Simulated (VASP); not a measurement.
Runs of VASP 6.6.1 on RuRh (an interface model). The cell holds a interface, 8 atoms: a = 2.719 Å, b = 2.719 Å, c = 27.826 Å, α = 90.00°, β = 90.00°, γ = 120.00°. The cell was built by a generator and needn't be a form met in nature.

| task | level | cell | k mesh | dipole correction | atoms held fixed (from 0) | mesh quality | gap on the mesh (eV) | largest force (eV/Å) | work function (eV) |
| --- | --- | --- | --- | --- | --- | --- | --- | --- | --- |
| work function | PBE | as given | 21 × 21 × 1 | yes | - | not flagged | none | (a) | 5.14 |
| relaxation of the atoms | PBE | atoms relaxed | 14 × 14 × 1 | yes | [0] | not flagged | none | - | - |
| work function | PBE | as given | 4 × 4 × 1 | yes | - | coarse | none | 0.37 | 5.01 |
| work function | PBE | as given | 14 × 14 × 1 | no | - | not flagged | none | 0.05 | - |
| work function | PBE+D3(BJ) | as given | 14 × 14 × 1 | yes | - | not flagged | none | (b) | 5.17 |
| work function | PBE | as given | 14 × 14 × 1 | yes | - | not flagged | none | 0.05 | 5.17 |

Alike in all rows: potentials or basis VASP PAW PBE potentials, release 64 (Ru_pv, Rh_pv); no spin polarisation; cutoff (eV) 520; smearing methfessel-paxton 0.1 eV.

Task: Fill in the values left out.

Result: (a) 0.07; (b) 0.21.

Caveats: some runs use coarse meshes.

A k mesh can miss the band edges, and the runs leave out spin-orbit coupling on Rh, Ru.

A gap of «none» marks a metal or a gap under the smearing width.

Run times: 6 timed runs behind this took 86 s to 89 min of wall time each (median 7.8 min), on one MPI rank of Intel Xeon 6975P-C (Granite Rapids). Of these: PBE relaxation, 89 min. Launch command: `mpirun -np 1 vasp_std > vasp.out`. The hosts were shared with other jobs, which can slow a run.
